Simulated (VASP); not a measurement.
Ga2PN:

```
Ga P N
1.0
     3.37431    0.00000    0.00000
     0.00000    3.49492    0.00000
     0.00000    0.00000    5.91549
Ga P N
2 1 1
Cartesian
  0.0000 1.7475 1.4508
  0.0000 1.7475 4.4647
  1.6872 1.7475 2.9577
  0.0000 0.0000 0.0000
```

The cell was built by a generator and needn't be a form met in nature.

| Item | Value |
| --- | --- |
| Program | VASP 6.6.1 |
| Task | relaxation of cell and atoms |
| Functional | PBE |
| Potentials or basis | VASP PAW PBE potentials, release 64 (Ga_d, P, N) |
| Cutoff | 520 eV |
| k mesh | 5 × 4 × 3 |
| Occupations | gaussian, width 0.15 eV |
| Spin | no spin polarisation |

At the start: pressure -0.8 GPa; volume 17.44 Å³/atom.

Question: How do energy, volume and symmetry change on relaxing?

Answer: Over 12 steps the energy falls by 499.5 meV/atom and the volume is 16.03 Å³/atom (-8.1 %); space group Pmmm (No. 47, to 0.05 Å).

Step by step:
```csv
step,energy change (eV),largest force (eV/Å),pressure (GPa),volume (Å³)
1,0.0000,3.2063,-0.79,69.76
2,-1.8847,0.6682,-4.78,68.04
3,-1.8866,0.7627,-4.70,68.00
4,-1.9726,0.5844,1.11,63.10
5,-1.9818,0.6894,1.39,64.09
6,-1.9810,0.6926,-1.53,64.54
7,-1.9819,0.5995,0.83,64.24
8,-1.9817,0.6756,-0.19,64.36
9,-1.9919,0.4493,-2.07,63.98
10,-1.9979,0.0587,-0.57,64.13
11,-1.9978,0.0777,-0.74,64.11
12,-1.9979,0.0068,-0.39,64.12
```

Final structure:
```
Ga P N
1.0
     3.66164    0.00000    0.00000
     0.00000    2.96191    0.00000
     0.00000    0.00000    5.91173
Ga P N
2 1 1
Cartesian
  0.0000 1.4810 1.3322
  0.0000 1.4810 4.5795
  1.8308 1.4810 2.9559
  0.0000 0.0000 0.0000
```

Caveat: the k mesh is coarse (spacing up to 0.45 Å⁻¹), so the values aren't converged; the relaxation stopped at a loose force limit of 0.08 eV/Å, so its end isn't a converged minimum.

Timing: the PBE cell relaxation behind this (4 atoms in its input) took 36 s of wall time on 2 MPI ranks of Intel Xeon Platinum 8375C (Ice Lake). Launch command: `mpirun -np 2 vasp_std > vasp.out`. The host was shared, so the time is rough.
